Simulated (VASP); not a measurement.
All values below come from PBE GGA, VASP's PBE PAW potentials (set 64) (plane waves; VASP).

Input for VASP

File KPOINTS:
```
Automatic mesh
0
Gamma
9 6 1
0 0 0
```

POSCAR:
```
TaC(110) slab
1.0
  3.1668175622   0.0000000000   0.0000000000
  0.0000000000   4.4785566927   0.0000000000
  0.0000000000   0.0000000000  24.5628640923
Ta C
6 6
Cartesian
  0.0000000000   0.0000000000   8.3229054319
  1.5834087811   2.2392783463   9.9063259027
  0.0000000000   0.0000000000  11.4897218107
  1.5834087811   2.2392783463  13.0731422816
  0.0000000000   0.0000000000  14.6565381896
  1.5834087811   2.2392783463  16.2399586604
  1.5834087811   0.0000000000   9.9063259027
  0.0000000000   2.2392783463   8.3229054319
  1.5834087811   0.0000000000  13.0731422816
  0.0000000000   2.2392783463  11.4897218107
  1.5834087811   0.0000000000  16.2399586604
  0.0000000000   2.2392783463  14.6565381896
```

**INCAR**
```
ALGO  =  Normal
DIPOL  =  0.5 0.5 0.5
EDIFF  =  1E-5
EDIFFG  =  -0.03
ENCUT  =  450
GGA  =  PE
IBRION  =  2
IDIPOL  =  3
ISIF  =  2
ISMEAR  =  1
LASPH  =  .True.
LCHARG  =  .False.
LDIPOL  =  .True.
LMAXMIX  =  6
LREAL  =  .False.
LWAVE  =  .True.
NELM  =  100
NELMIN  =  4
NSW  =  50
PREC  =  Normal
SIGMA  =  0.1
SYSTEM  =  TaC(110) slab
```

POTCAR, in this order: Ta_pv C (PBE.64 set). Program: vasp_std.

The resulting files:

File OSZICAR:
```
       N       E                     dE             d eps       ncg     rms          rms(c)
DAV:   1     0.699759132362E+03    0.69976E+03   -0.46331E+04  2704   0.133E+03
DAV:   2    -0.968546071506E+02   -0.79661E+03   -0.78158E+03  2578   0.371E+02
DAV:   3    -0.148780142127E+03   -0.51926E+02   -0.51045E+02  2628   0.850E+01
DAV:   4    -0.151254391662E+03   -0.24742E+01   -0.24471E+01  3040   0.172E+01
DAV:   5    -0.151306148711E+03   -0.51757E-01   -0.51465E-01  2786   0.242E+00    0.556E+01
DAV:   6    -0.129824209817E+03    0.21482E+02   -0.18050E+02  2798   0.435E+01    0.229E+01
DAV:   7    -0.133656893669E+03   -0.38327E+01   -0.11220E+02  2906   0.328E+01    0.139E+01
DAV:   8    -0.127592456339E+03    0.60644E+01   -0.46033E+01  2896   0.222E+01    0.759E+00
DAV:   9    -0.126839039687E+03    0.75342E+00   -0.76810E+00  2890   0.108E+01    0.269E+00
DAV:  10    -0.126785491958E+03    0.53548E-01   -0.16290E+00  2800   0.601E+00    0.115E+00
DAV:  11    -0.126784640674E+03    0.85128E-03   -0.22814E-01  2714   0.210E+00    0.727E-01
DAV:  12    -0.126779352425E+03    0.52882E-02   -0.72514E-02  2768   0.146E+00    0.303E-01
DAV:  13    -0.126777612079E+03    0.17403E-02   -0.13223E-02  2882   0.651E-01    0.178E-01
DAV:  14    -0.126777443397E+03    0.16868E-03   -0.65515E-03  2824   0.333E-01    0.859E-02
DAV:  15    -0.126777718465E+03   -0.27507E-03   -0.17654E-03  2634   0.216E-01    0.499E-02
DAV:  16    -0.126777899824E+03   -0.18136E-03   -0.43754E-04  2912   0.883E-02    0.324E-02
DAV:  17    -0.126778176490E+03   -0.27667E-03   -0.27826E-04  2440   0.763E-02    0.226E-02
DAV:  18    -0.126778383585E+03   -0.20709E-03   -0.10048E-04  2248   0.330E-02    0.157E-02
DAV:  19    -0.126778468287E+03   -0.84702E-04   -0.25771E-05  1720   0.183E-02    0.978E-03
DAV:  20    -0.126778536115E+03   -0.67829E-04   -0.48803E-05  2208   0.274E-02    0.662E-03
DAV:  21    -0.126778574438E+03   -0.38322E-04   -0.11024E-05  1594   0.137E-02    0.318E-03
DAV:  22    -0.126778598114E+03   -0.23676E-04   -0.33895E-06  1546   0.586E-03    0.181E-03
DAV:  23    -0.126778622700E+03   -0.24586E-04   -0.53759E-06  1552   0.614E-03    0.198E-03
DAV:  24    -0.126778646672E+03   -0.23972E-04   -0.13780E-06  1498   0.328E-03    0.140E-03
DAV:  25    -0.126778668033E+03   -0.21361E-04   -0.19775E-06  1524   0.330E-03    0.619E-04
DAV:  26    -0.126778673637E+03   -0.56042E-05   -0.52630E-07  1426   0.167E-03
   1 F= -.12677867E+03 E0= -.12677962E+03  d E =-.126779E+03
       N       E                     dE             d eps       ncg     rms          rms(c)
DAV:   1    -0.125547206172E+03    0.12315E+01   -0.25443E+02  2160   0.860E+01    0.644E+00
DAV:   2    -0.127582633154E+03   -0.20354E+01   -0.22128E+01  2224   0.240E+01    0.361E+00
DAV:   3    -0.127577636474E+03    0.49967E-02   -0.11121E+00  2770   0.511E+00    0.150E+00
DAV:   4    -0.127581192359E+03   -0.35559E-02   -0.55076E-01  2840   0.500E+00    0.899E-01
DAV:   5    -0.127555590493E+03    0.25602E-01   -0.17463E-01  2800   0.209E+00    0.407E-01
DAV:   6    -0.127556318340E+03   -0.72785E-03   -0.21247E-02  2848   0.641E-01    0.153E-01
DAV:   7    -0.127555963353E+03    0.35499E-03   -0.23384E-03  2784   0.246E-01    0.811E-02
DAV:   8    -0.127556055126E+03   -0.91773E-04   -0.83911E-04  2560   0.118E-01    0.276E-02
DAV:   9    -0.127556055588E+03   -0.46141E-06   -0.88550E-05  2304   0.493E-02
   2 F= -.12755606E+03 E0= -.12755586E+03  d E =-.777382E+00
       N       E                     dE             d eps       ncg     rms          rms(c)
DAV:   1    -0.127556056542E+03   -0.14157E-05   -0.63644E-03  2346   0.416E-01    0.357E-02
DAV:   2    -0.127556113614E+03   -0.57071E-04   -0.52072E-04  2412   0.114E-01    0.212E-02
DAV:   3    -0.127556126329E+03   -0.12715E-04   -0.43328E-05  2100   0.315E-02    0.891E-03
DAV:   4    -0.127556133126E+03   -0.67970E-05   -0.21578E-05  1792   0.282E-02
   3 F= -.12755613E+03 E0= -.12755593E+03  d E =-.777459E+00
       N       E                     dE             d eps       ncg     rms          rms(c)
DAV:   1    -0.127539099082E+03    0.17027E-01   -0.13227E+01  2160   0.193E+01    0.767E-01
DAV:   2    -0.127609564799E+03   -0.70466E-01   -0.78087E-01  2344   0.455E+00    0.397E-01
DAV:   3    -0.127608878642E+03    0.68616E-03   -0.24526E-02  2806   0.732E-01    0.224E-01
DAV:   4    -0.127608804315E+03    0.74327E-04   -0.40946E-03  2682   0.296E-01    0.890E-02
DAV:   5    -0.127608799130E+03    0.51851E-05   -0.25324E-03  2768   0.271E-01    0.541E-02
DAV:   6    -0.127608701727E+03    0.97403E-04   -0.67499E-04  2700   0.150E-01    0.252E-02
DAV:   7    -0.127608708398E+03   -0.66705E-05   -0.63264E-05  2250   0.357E-02
   4 F= -.12760871E+03 E0= -.12760871E+03  d E =-.525753E-01
       N       E                     dE             d eps       ncg     rms          rms(c)
DAV:   1    -0.127606190646E+03    0.25111E-02   -0.10023E+00  2196   0.531E+00    0.214E-01
DAV:   2    -0.127611537344E+03   -0.53467E-02   -0.59363E-02  2382   0.125E+00    0.112E-01
DAV:   3    -0.127611513705E+03    0.23638E-04   -0.19667E-03  2842   0.216E-01    0.634E-02
DAV:   4    -0.127611532961E+03   -0.19255E-04   -0.66487E-04  2748   0.134E-01    0.339E-02
DAV:   5    -0.127611502243E+03    0.30717E-04   -0.30882E-04  2354   0.968E-02    0.137E-02
DAV:   6    -0.127611502757E+03   -0.51401E-06   -0.24478E-05  1898   0.287E-02
   5 F= -.12761150E+03 E0= -.12761151E+03  d E =-.553696E-01
       N       E                     dE             d eps       ncg     rms          rms(c)
DAV:   1    -0.127605859067E+03    0.56432E-02   -0.20322E+00  2160   0.750E+00    0.243E-01
DAV:   2    -0.127617816308E+03   -0.11957E-01   -0.13561E-01  2280   0.186E+00    0.109E-01
DAV:   3    -0.127617974011E+03   -0.15770E-03   -0.29115E-03  2922   0.234E-01    0.613E-02
DAV:   4    -0.127617980804E+03   -0.67922E-05   -0.26047E-04  2774   0.805E-02    0.261E-02
DAV:   5    -0.127617984755E+03   -0.39519E-05   -0.18943E-04  2480   0.748E-02    0.156E-02
DAV:   6    -0.127617976803E+03    0.79526E-05   -0.50749E-05  2016   0.417E-02
   6 F= -.12761798E+03 E0= -.12761799E+03  d E =-.647405E-02
       N       E                     dE             d eps       ncg     rms          rms(c)
DAV:   1    -0.127617345200E+03    0.63955E-03   -0.16564E-01  2172   0.214E+00    0.701E-02
DAV:   2    -0.127618316206E+03   -0.97101E-03   -0.11059E-02  2280   0.531E-01    0.307E-02
DAV:   3    -0.127618330263E+03   -0.14057E-04   -0.24245E-04  2898   0.671E-02    0.172E-02
DAV:   4    -0.127618331626E+03   -0.13636E-05   -0.12723E-05  1698   0.183E-02
   7 F= -.12761833E+03 E0= -.12761834E+03  d E =-.682887E-02
       N       E                     dE             d eps       ncg     rms          rms(c)
DAV:   1    -0.127618330986E+03   -0.72361E-06   -0.15172E-01  2160   0.191E+00    0.878E-02
DAV:   2    -0.127618833025E+03   -0.50204E-03   -0.62797E-03  2318   0.390E-01    0.477E-02
DAV:   3    -0.127618820791E+03    0.12235E-04   -0.26805E-04  2786   0.723E-02    0.215E-02
DAV:   4    -0.127618819205E+03    0.15856E-05   -0.41582E-05  2202   0.312E-02
   8 F= -.12761882E+03 E0= -.12761880E+03  d E =-.487579E-03
```

### OUTCAR
```
------------------------ aborting loop because EDIFF is reached ----------------------------------------
  FORCE on cell =-STRESS in cart. coord.  units (eV):
  Direction    XX          YY          ZZ          XY          YZ          ZX
  --------------------------------------------------------------------------------------
  Total        3.1934096    -13.3607291     -0.3880533      0.0000000      0.0000000      0.0000000
  in kB       14.6867290    -61.4469900     -1.7846859      0.0000000      0.0000000      0.0000000
  external PRESSURE =     -16.1816490 kB  Pullay stress =       0.0000000 kB
  volume of cell :      348.37
      direct lattice vectors                 reciprocal lattice vectors
     3.166817562  0.000000000  0.000000000     0.315774427  0.000000000  0.000000000
     0.000000000  4.478556693  0.000000000     0.000000000  0.223286221  0.000000000
     0.000000000  0.000000000 24.562864092     0.000000000  0.000000000  0.040711865
 POSITION                                       TOTAL-FORCE (eV/Angst)
 -----------------------------------------------------------------------------------
      0.00000      0.00000      8.49800         0.000000      0.000000     -0.007643
      1.58341      2.23928      9.79720         0.000000      0.000000      0.014425
      0.00000      0.00000     11.46037         0.000000      0.000000      0.001912
      1.58341      2.23928     13.10249         0.000000      0.000000     -0.001912
      0.00000      0.00000     14.76566         0.000000      0.000000     -0.014425
      1.58341      2.23928     16.06486         0.000000      0.000000      0.007643
      1.58341      0.00000      9.88792         0.000000      0.000000      0.021580
      0.00000      2.23928      8.29594         0.000000      0.000000      0.010192
      1.58341      0.00000     13.06964         0.000000      0.000000     -0.000384
      0.00000      2.23928     11.49322         0.000000      0.000000      0.000384
      1.58341      0.00000     16.26693         0.000000      0.000000     -0.010192
      0.00000      2.23928     14.67494         0.000000      0.000000     -0.021580
 -----------------------------------------------------------------------------------
    total drift:                                0.000000      0.000000      0.000000
  FREE ENERGIE OF THE ION-ELECTRON SYSTEM (eV)
  ---------------------------------------------------
  free  energy   TOTEN  =      -127.6188192052 eV

  energy  without entropy=     -127.6187644612  energy(sigma->0) =     -127.61880096

 reached required accuracy - stopping structural energy minimisation
```
(Selected blocks of OUTCAR.)

**CONTCAR**
```
TaC(110) slab
   1.00000000000000
     3.1668175621999999    0.0000000000000000    0.0000000000000000
     0.0000000000000000    4.4785566926999998    0.0000000000000000
     0.0000000000000000    0.0000000000000000   24.5628640922999999
  Ta              C
     6     6
Direct
     0.0000000000000000    0.0000000000000000    0.3459694933969167
     0.5000000000000000    0.5000000000000000    0.3988623171129593
     0.0000000000000000    0.0000000000000000    0.4665730599114842
     0.5000000000000000    0.5000000000000000    0.5334269400885158
     0.0000000000000000    0.0000000000000000    0.6011376828870406
     0.5000000000000000    0.5000000000000000    0.6540305066030833
     0.5000000000000000    0.0000000000000000    0.4025556711711276
     0.0000000000000000    0.5000000000000000    0.3377430838302358
     0.5000000000000000    0.0000000000000000    0.5320894655804611
     0.0000000000000000    0.5000000000000000    0.4679105344195389
     0.5000000000000000    0.0000000000000000    0.6622569161697642
     0.0000000000000000    0.5000000000000000    0.5974443288288723
```

At this cut-off the stress carries a Pulay error, which pulls relaxed volumes low.

The cell is a thin slab with vacuum, built from TaC (rock salt): (110) face.
